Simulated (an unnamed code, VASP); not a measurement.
# Cross-check of As2Se3 between VASP and the unnamed code, part 3 of 3

Aim: how closely do two programs agree when they are given the same cell, functional and k mesh? Of the first pair: The structure shown is frame 165 of the unnamed code's trajectory.

VASP 6.6.1 and the unnamed code.

So far. Step 6 (VASP: single point, PBEsol, pair 2): The run ends at a pressure of -0.03 GPa, with forces up to 3.6 eV/Å.

**9. VASP: single point, PBEsol, pair 3**

Level of this step: PBEsol; plane waves and PAW (As, Se) (VASP).

The same cell, functional, mesh and smearing now go to VASP, with its own data sets.

The input, INCAR:

```
SYSTEM = As2Se3
PREC = Accurate
ENCUT = 400
EDIFF = 1E-06
NELM = 120
ISMEAR = -1
SIGMA = 0.1
LREAL = .FALSE.
ALGO = Normal
GGA = PS
NBANDS = 108
LORBIT = 11
LWAVE = .FALSE.
LCHARG = .FALSE.
ISIF = 2
LASPH = .TRUE.
GGA_COMPAT = .FALSE.
EFERMI = MIDGAP
```

The input, POSCAR:

```
As2Se3
1.0
    9.4267787381      0.0000000000      0.0000000000
    0.0000000000      9.4267787381      0.0000000000
    0.0000000000      0.0000000000      9.4267787381
As Se
12 18
Direct
    0.5795673317      0.4808915247      0.3581406856
    0.4599862923      0.0218037643      0.7940491877
    0.4519706167      0.4855635342      0.7090954594
    0.1878766914      0.9633083570      0.8227680118
    0.8909207730      0.1415698869      0.2012448847
    0.1886542635      0.0741006042      0.5388724124
    0.9176966215      0.3962315340      0.7983445827
    0.8690520089      0.4607349043      0.5391020773
    0.1638175993      0.2675134391      0.7903556673
    0.5084675405      0.2703853640      0.8971782658
    0.7414858452      0.0022767334      0.0465413769
    0.5717703947      0.7596838962      0.3514706446
    0.3116200222      0.4105374813      0.9308419391
    0.9276835962      0.7952961673      0.4379849273
    0.4733463173      0.0969155027      0.5260176501
    0.2972947682      0.8457514726      0.0176888910
    0.0706295629      0.6874594366      0.0531379821
    0.1574276899      0.0572475791      0.1473787641
    0.8844421018      0.7602427297      0.8957612388
    0.7449416386      0.7541786221      0.1459481588
    0.0537435973      0.3316937935      0.2035360173
    0.6730708523      0.6339405184      0.6884960579
    0.8865935260      0.1151344516      0.4992770204
    0.1744423037      0.7715848862      0.3586257930
    0.5301703942      0.1511498296      0.2433966113
    0.1021041256      0.4429981986      0.4175527091
    0.8745196243      0.1541833155      0.7993774912
    0.2636934704      0.6703212386      0.5779508729
    0.4255393185      0.6136048337      0.2168507458
    0.7498634684      0.4605288955      0.1333746166
```

The input, KPOINTS:

```
Automatic mesh
0
Gamma
1 1 1
0 0 0
```

Potentials, in the order of the species: As and Se (PBE family, release 64).

Run with:

```
> mpirun -np 4 vasp_gam
```

Log:

```text
[... set-up lines as in an earlier step ...]
 entering main loop
       N       E                     dE             d eps       ncg     rms          rms(c)
DAV:   1     0.118787626284E+04    0.11879E+04   -0.64557E+04   216   0.111E+03
DAV:   2     0.225340237682E+02   -0.11653E+04   -0.11131E+04   288   0.218E+02
DAV:   3    -0.119051342411E+03   -0.14159E+03   -0.13809E+03   256   0.813E+01
DAV:   4    -0.124249471561E+03   -0.51981E+01   -0.51145E+01   280   0.161E+01
[...]
DAV:  14    -0.123087632169E+03   -0.92538E-05   -0.23947E-05   256   0.119E-02    0.918E-03
DAV:  15    -0.123087635220E+03   -0.30508E-05   -0.62971E-06   240   0.649E-03    0.323E-03
DAV:  16    -0.123087635623E+03   -0.40330E-06   -0.87156E-07   144   0.246E-03
   1 F= -.12308764E+03 E0= -.12284909E+03  d E =-.477087E+00
```

From OUTCAR (step 9):

```text
  Total      -15.0426641    -23.6064962    -19.8273549      4.4848255     -2.1521785      5.4690197
  in kB      -28.7703669    -45.1494197    -37.9214924      8.5776079     -4.1162233     10.4599626
  external PRESSURE =     -37.2804263 kB  Pullay stress =       0.0000000 kB

 POSITION                                       TOTAL-FORCE (eV/Angst)
 -----------------------------------------------------------------------------------
      5.46345      4.53326      3.37611         0.990729     -0.306775     -0.570825
      4.33619      0.20554      7.48533        -0.272334      0.441980      0.158115
      4.26063      4.57730      6.68449         1.086812      0.678754     -0.634446
      1.77107      9.08089      7.75605        -0.033671      1.271699     -0.904597
      8.39851      1.33455      1.89709         0.148203     -0.766850      1.424328
      1.77840      0.69853      5.07983         0.449368      0.328099     -0.977929
      8.65092      3.73519      7.52582         0.693654      1.407452      0.276271
      8.19236      4.34325      5.08200        -0.302510     -0.198382     -0.408504
      1.54427      2.52179      7.45051        -1.087474     -0.554214     -0.808400
      4.79321      2.54886      8.45750         1.368026     -1.195511     -0.448655
      6.98982      0.02146      0.43874        -1.089472     -0.214919     -0.652387
      5.38995      7.16137      3.31324         0.509038      0.348159      0.697202
      2.93757      3.87005      8.77484        -0.813448      1.293010      1.111843
      8.74507      7.49708      4.12879         0.382211     -0.178628      0.845458
[...]
-----------------------------------------------------------------------------------
    total drift:                                0.000083      0.000500     -0.000844

  FREE ENERGIE OF THE ION-ELECTRON SYSTEM (eV)
  ---------------------------------------------------
  free  energy   TOTEN  =      -123.0876356234 eV

  energy  without entropy=     -122.6105483105  energy(sigma->0) =     -122.84909197

[... 2 parts as in an earlier step ...]

[... 1 further part left out ...]
[key lines of the parts left out:]
E-fermi :   2.5025
```

The run ends at a pressure of -3.73 GPa, with forces up to 2.0 eV/Å.

**10. Side by side**

What differs besides the data sets and the points named for the pairs above, as far as they apply: the data sets hold 468 valence electrons in the unnamed code (on its PAW soft_1 files) and 168 in VASP. Total energies have different zeros and are not compared.

Forces on 8 of the 30 atoms, those with the largest forces and the largest differences (eV/Å; atoms numbered as in POSCAR):

```tsv
atom	unnamed code x, y, z	VASP x, y, z
As5	0.154, -0.759, 1.397	0.148, -0.767, 1.424
As7	0.687, 1.336, 0.251	0.694, 1.407, 0.276
As10	1.302, -1.165, -0.444	1.368, -1.196, -0.449
As12	0.477, 0.288, 0.639	0.509, 0.348, 0.697
Se13	-0.774, 1.219, 1.054	-0.813, 1.293, 1.112
Se21	1.063, 0.254, -1.234	1.088, 0.271, -1.260
Se27	-0.215, -1.885, -0.391	-0.227, -1.958, -0.389
Se29	-1.618, -0.411, -0.942	-1.703, -0.422, -1.021
```

The forces differ by 29 meV/Å r.m.s., which is 3.9 % of the r.m.s. force of 0.734 eV/Å (both taken over all components).

**11. Outcome**

| Item | Value |
| --- | --- |
| r.m.s. force difference (single point, PBEsol, pair 1) | 4.1 % of the r.m.s. force |
| r.m.s. force difference (single point, PBEsol, pair 2) | 3.8 % of the r.m.s. force |
| r.m.s. force difference (single point, PBEsol, pair 3) | 3.9 % of the r.m.s. force |

**Reading.** The r.m.s. force difference is 4.1 % of the r.m.s. force (single point, PBEsol, pair 1), beyond the 3 % picked in this series as the mark of a large difference. The data sets hold unlike numbers of valence electrons (468 in the unnamed code and 168 in VASP), so part of the differences may come from the potentials. What causes the difference of the single point, PBEsol, pair 1 pair stays open here; the unnamed code's own log doubts the convergence of this run. What causes the difference of the single point, PBEsol, pair 2 pair stays open here; the unnamed code's own log doubts the convergence of this run. What causes the difference of the single point, PBEsol, pair 3 pair stays open here; the unnamed code's own log doubts the convergence of this run. 6 further pairs of this series are not shown here. Such differences can come from data sets, numerical settings and the points named under the comparisons, not from the functional's error against experiment.

[Lines on the potential files, build, host, timing and source positions are cut from VASP's logs without a mark.]

[Logs are printed without paths, hosts, clocks, repeated set-up lines and the standing remarks that a program may print on its own settings, such as how far it seeks lower states.]

[Hosts, paths, dates, database ids (printed as entryN), source tags and the programs' standing remarks are cut or masked in the printed files.]

[VASP runs that did not converge can be left out without a line of their own.]
